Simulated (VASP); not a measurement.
Output of a VASP run:

**OSZICAR**
```
       N       E                     dE             d eps       ncg     rms          rms(c)
DAV:   1     0.109182799308E+03    0.10918E+03   -0.85879E+03   104   0.842E+02
DAV:   2    -0.192592151586E+01   -0.11111E+03   -0.10614E+03   112   0.260E+02
DAV:   3    -0.107105694673E+02   -0.87846E+01   -0.87695E+01   184   0.567E+01
DAV:   4    -0.108557872161E+02   -0.14522E+00   -0.14520E+00   136   0.703E+00
DAV:   5    -0.108607837637E+02   -0.49965E-02   -0.49965E-02   152   0.888E-01    0.514E+00
DAV:   6    -0.940923854368E+01    0.14515E+01   -0.44396E+00   112   0.811E+00    0.458E+00
DAV:   7    -0.930772394712E+01    0.10151E+00   -0.10370E+00   112   0.360E+00    0.341E+00
DAV:   8    -0.932071448403E+01   -0.12991E-01   -0.13345E-01   120   0.176E+00    0.504E-01
DAV:   9    -0.931948356504E+01    0.12309E-02   -0.43468E-02   112   0.714E-01    0.514E-01
DAV:  10    -0.932583109082E+01   -0.63475E-02   -0.77980E-03    96   0.389E-01    0.602E-02
DAV:  11    -0.932629806289E+01   -0.46697E-03   -0.12294E-03   104   0.116E-01    0.405E-02
DAV:  12    -0.932656660736E+01   -0.26854E-03   -0.64228E-04    96   0.892E-02    0.310E-02
DAV:  13    -0.932657388037E+01   -0.72730E-05   -0.41295E-05   112   0.199E-02    0.722E-03
DAV:  14    -0.932657382046E+01    0.59917E-07   -0.17202E-06    96   0.783E-03
   1 F= -.93265738E+01 E0= -.93265738E+01  d E =-.233206E-12
```

### OUTCAR
```
------------------------ aborting loop because EDIFF is reached ----------------------------------------
  FORCE on cell =-STRESS in cart. coord.  units (eV):
  Direction    XX          YY          ZZ          XY          YZ          ZX
  --------------------------------------------------------------------------------------
  Total       -0.6814246     -0.6814246     -0.6814246      0.0000000      0.0000000      0.0000000
  in kB       -9.9600530     -9.9600530     -9.9600530      0.0000000      0.0000000      0.0000000
  external PRESSURE =      -9.9600530 kB  Pullay stress =       0.0000000 kB
  volume of cell :      109.61
      direct lattice vectors                 reciprocal lattice vectors
     0.000000000  3.798501000  3.798501000    -0.131630872  0.131630872  0.131630872
     3.798501000  0.000000000  3.798501000     0.131630872 -0.131630872  0.131630872
     3.798501000  3.798501000  0.000000000     0.131630872  0.131630872 -0.131630872
  FREE ENERGIE OF THE ION-ELECTRON SYSTEM (eV)
  ---------------------------------------------------
  free  energy   TOTEN  =        -9.3265738205 eV

  energy  without entropy=       -9.3265738205  energy(sigma->0) =       -9.32657382
```
(Selected blocks of OUTCAR.)

**POSCAR**
```
K2S
1
    0.0000000000     3.7985010000     3.7985010000
    3.7985010000     0.0000000000     3.7985010000
    3.7985010000     3.7985010000     0.0000000000
K S
2 1
Direct
  0.7500000000   0.7500000000   0.7500000000
  0.2500000000   0.2500000000   0.2500000000
  0.0000000000   0.0000000000   0.0000000000
```

### Question
Write an INCAR and KPOINTS that could have produced this output.

### Answer
Several could match; the one computed here: the input of the run itself, PBE GGA, plane waves, VASP's PBE PAW potentials (set 64).

**INCAR**
```
SYSTEM = K2S
PREC = Accurate
ENCUT = 300
EDIFF = 1E-6
NELM = 100
ALGO = Normal
LREAL = .FALSE.
LASPH = .TRUE.
ISMEAR = -1
SIGMA = 0.01
GGA = PE
LWAVE = .FALSE.
LCHARG = .FALSE.
ISIF = 2
```

File KPOINTS:
```
Automatic mesh
0
Gamma
2 2 2
0 0 0
```

POTCAR, in this order: K_sv S (PBE.64 set). Program: vasp_std.

At this cut-off the stress carries a Pulay error, which pulls relaxed volumes low.

The structure comes from a computed database's K2S entry; how it stands against other phases isn't given here. The cell was not relaxed at this level. The k-mesh is coarse (spacing up to 0.72 per Å, 2π included), so the numbers may not be converged in it. The run is one of a series of settings (KPOINTS 2×2×2 Γ-centred mesh against the base run), some of them coarse on purpose.
